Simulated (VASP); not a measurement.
Set up this calculation in VASP 6.6.1, as the native input.

| Quantity | Value |
| --- | --- |
| Task | single point |
| Functional | vdW-DF |
| Potentials or basis | VASP PAW PBE potentials, release 64 (Ni, C) |
| Cutoff | 520 eV |
| k mesh | 12 × 12 × 1 |
| Occupations | fermi-dirac, width 0.05 eV |
| Spin | collinear spin, ferromagnetic start |
| Starting moments | [1.0, 1.0, 1.0, 1.0, 1.0, 0.0, 0.0] μB |
| Further INCAR settings | ALGO = Normal; EDIFF = 1e-06; NBANDS = 42 |

The structure of Ni5C2 lies in POSCAR:

```
Ni5C2
1.0
    2.4920000000      0.0000000000      0.0000000000
   -1.2460000000      2.1581353062      0.0000000000
    0.0000000000      0.0000000000     23.2560000000
Ni C
5 2
Direct
    0.0000000000      0.0000000000      0.2794977640
    0.3333333333      0.6666666667      0.3669590643
    0.6666666667      0.3333333333      0.4544203646
    0.0000000000      0.0000000000      0.5418816649
    0.3333333333      0.6666666667      0.6293429653
    0.3333333333      0.6666666667      0.7205022360
    0.6666666667      0.3333333333      0.7205022360
```

The cell was built by a generator and needn't be a form met in nature.

One way to write it, as run:

INCAR

```
SYSTEM = Ni5C2
PREC = Accurate
ENCUT = 520
EDIFF = 1E-6
ISMEAR = -1
SIGMA = 0.05
LREAL = .False.
LASPH = .True.
NELM = 150
ALGO = Normal
ISIF = 2
LWAVE = .False.
LCHARG = .False.
ISPIN = 2
MAGMOM = 1 1 1 1 1 0 0
LORBIT = 11
LMAXMIX = 4
GGA = RE
LUSE_VDW = .True.
AGGAC = 0.0
NBANDS = 42
```

KPOINTS

```
regular mesh
0
Gamma
  12 12 1
  0 0 0
```

Potentials or basis: VASP PAW PBE potentials, release 64 (Ni, C).

Launch:

```bash
$ cat potpaw_PBE.64/Ni/POTCAR potpaw_PBE.64/C/POTCAR > POTCAR
$ mpirun -np 1 vasp_std > vasp.out
```

It gave:

```
Largest force                                         : 0.227 eV/Å
Band gap on the k mesh                                : none (metal or under the smearing width)
Net moment                                            : 2.94 μB per cell
Site moments                                          : Ni +0.63, +0.65, +0.61, +0.58, +0.50; C -0.02, +0.03 μB
Valence electrons inside the program's atomic spheres : Ni 9.19, 9.31, 9.32, 9.35; C 2.65, 2.62
```

Caveat: the PAW data sets were made with another functional, which shifts forces and pressure a little.

Run time: 13 min on 1 thread of Intel(R) Xeon(R) Platinum 8488C (Sapphire Rapids), with other jobs on the host, peak memory 0.76 GiB.
